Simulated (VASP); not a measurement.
These are r2SCAN meta-GGA, VASP's PBE PAW potentials (set 64) (plane waves; VASP) values and carry that method's errors.

Input for VASP

### KPOINTS
```
Automatic mesh
0
Gamma
9 9 9
0 0 0
```

### KPOINTS_OPT
```
k-points along high-symmetry lines
10
Line-mode
Reciprocal
  0.000000   0.000000   0.000000 ! GAMMA
  0.500000   0.000000   0.500000 ! X

  0.500000   0.000000   0.500000 ! X
  0.625000   0.250000   0.625000 ! U

  0.375000   0.375000   0.750000 ! K
  0.000000   0.000000   0.000000 ! GAMMA

  0.000000   0.000000   0.000000 ! GAMMA
  0.500000   0.500000   0.500000 ! L

  0.500000   0.500000   0.500000 ! L
  0.500000   0.250000   0.750000 ! W

  0.500000   0.250000   0.750000 ! W
  0.500000   0.000000   0.500000 ! X
```

File POSCAR:
```
Sb2Au
4.8322040
  0.0000000000   0.7071067413   0.7071067413
  0.7071067413   0.0000000000   0.7071067413
  0.7071067413   0.7071067413   0.0000000000
Au Sb
1 2
Cart
  0.0000000000   0.0000000000   0.0000000000
  0.3535533706   0.3535533706   0.3535533706
  1.0606601119   1.0606601119   1.0606601119
```

**INCAR**
```
# general
SYSTEM =Sb2Au
PREC   =Accurate
ENCUT  =400   # plane-wave cut-off (eV)
LREAL  =.False.
LASPH  =.True.

# electronic loop
EDIFF  =1E-7
NELM   =100   # most electronic steps
ALGO   =Normal
LMAXMIX=6   # l cut-off of mixed one-centre charges
LMIXTAU=.True.

# smearing
ISMEAR =-5   # tetrahedra, Bloechl

# functional
METAGGA=R2SCAN

# ions
ISIF   =2

# output
LWAVE  =.False.
LCHARG =.False.
LORBIT =11
NEDOS  =601
```

POTCAR, in this order: Au Sb (PBE.64 set). Program: vasp_std.

The resulting files:

File OSZICAR:
```
       N       E                     dE             d eps       ncg     rms          rms(c)
DAV:   1     0.650035504690E+01    0.65004E+01   -0.72803E+03   996   0.101E+03
DAV:   2    -0.102788782172E+03   -0.10929E+03   -0.10617E+03  1206   0.210E+02
DAV:   3    -0.107199703365E+03   -0.44109E+01   -0.43595E+01  1258   0.464E+01
DAV:   4    -0.107248724181E+03   -0.49021E-01   -0.48883E-01  1034   0.529E+00
DAV:   5    -0.107249533323E+03   -0.80914E-03   -0.80525E-03  1170   0.689E-01    0.738E+00
DAV:   6    -0.101530101829E+03    0.57194E+01   -0.68771E+00  1058   0.289E+01    0.808E+00
DAV:   7    -0.101536428719E+03   -0.63269E-02   -0.59028E-01  1040   0.827E+00    0.438E+00
DAV:   8    -0.101509981841E+03    0.26447E-01   -0.27646E-01  1010   0.465E+00    0.834E-01
DAV:   9    -0.101452223872E+03    0.57758E-01   -0.24543E-01   998   0.375E+00    0.266E-01
DAV:  10    -0.101541762506E+03   -0.89539E-01   -0.52933E-02   992   0.168E+00    0.132E-01
DAV:  11    -0.101541019862E+03    0.74264E-03   -0.15528E-02  1054   0.905E-01    0.721E-02
DAV:  12    -0.101544671421E+03   -0.36516E-02   -0.28471E-03  1012   0.390E-01    0.240E-02
DAV:  13    -0.101545006162E+03   -0.33474E-03   -0.30643E-04  1028   0.167E-01    0.175E-02
DAV:  14    -0.101545048758E+03   -0.42596E-04   -0.68025E-05   998   0.840E-02    0.819E-03
DAV:  15    -0.101545027862E+03    0.20896E-04   -0.42057E-05   992   0.642E-02    0.357E-03
DAV:  16    -0.101545039655E+03   -0.11793E-04   -0.45688E-06   998   0.237E-02    0.104E-03
DAV:  17    -0.101545040344E+03   -0.68865E-06   -0.85048E-07   986   0.112E-02    0.885E-04
DAV:  18    -0.101545040174E+03    0.16953E-06   -0.29841E-07   868   0.859E-03    0.171E-04
DAV:  19    -0.101545040289E+03   -0.11521E-06   -0.66563E-08   490   0.371E-03    0.623E-05
DAV:  20    -0.101545040370E+03   -0.80580E-07   -0.63795E-09   490   0.107E-03
   1 F= -.10154504E+03 E0= -.10154504E+03  d E =0.000000E+00
       N       E                     dE             ncg
       N       E                     dE             ncg
```

File OUTCAR:
```
------------------------ aborting loop because EDIFF is reached ----------------------------------------
  FORCE on cell =-STRESS in cart. coord.  units (eV):
  Direction    XX          YY          ZZ          XY          YZ          ZX
  --------------------------------------------------------------------------------------
  Total        0.0015198      0.0015198      0.0015198     -0.0000000      0.0000000     -0.0000000
  in kB        0.0305185      0.0305185      0.0305185     -0.0000000      0.0000000     -0.0000000
  external PRESSURE =       0.0305185 kB  Pullay stress =       0.0000000 kB
  volume of cell :       79.78
      direct lattice vectors                 reciprocal lattice vectors
     0.000000000  3.416884024  3.416884024    -0.146332154  0.146332154  0.146332154
     3.416884024  0.000000000  3.416884024     0.146332154 -0.146332154  0.146332154
     3.416884024  3.416884024  0.000000000     0.146332154  0.146332154 -0.146332154
 POSITION                                       TOTAL-FORCE (eV/Angst)
 -----------------------------------------------------------------------------------
      0.00000      0.00000      0.00000        -0.000000     -0.000000      0.000000
      1.70844      1.70844      1.70844        -0.000000      0.000000     -0.000000
      5.12533      5.12533      5.12533         0.000000     -0.000000      0.000000
 -----------------------------------------------------------------------------------
    total drift:                                0.000000     -0.000000      0.000000
  FREE ENERGIE OF THE ION-ELECTRON SYSTEM (eV)
  ---------------------------------------------------
  free  energy   TOTEN  =      -101.5450403701 eV

  energy  without entropy=     -101.5450403701  energy(sigma->0) =     -101.54504037

 total charge

# of ion       s       p       d       tot
------------------------------------------
    1        0.598   0.392   8.680   9.670
    2        1.248   1.045   0.037   2.330
    3        1.248   1.045   0.037   2.330
--------------------------------------------------
tot          3.095   2.481   8.753  14.329
```
(Selected blocks of OUTCAR.)

For a metal the tetrahedron method with Blöchl corrections gives inexact stress and forces.

The structure comes from a measured Sb2Au entry (Fm-3m) of the Crystallography Open Database, which places the atoms as in fluorite. AuSb2 is known to have the pyrite structure (Pa-3), with Sb–Sb pairs, so this cell is best taken as a hypothetical fluorite-type form. It was relaxed first, which changed the volume by +8 %. The electron count is odd and the run is not spin-polarised, which forces a metal.
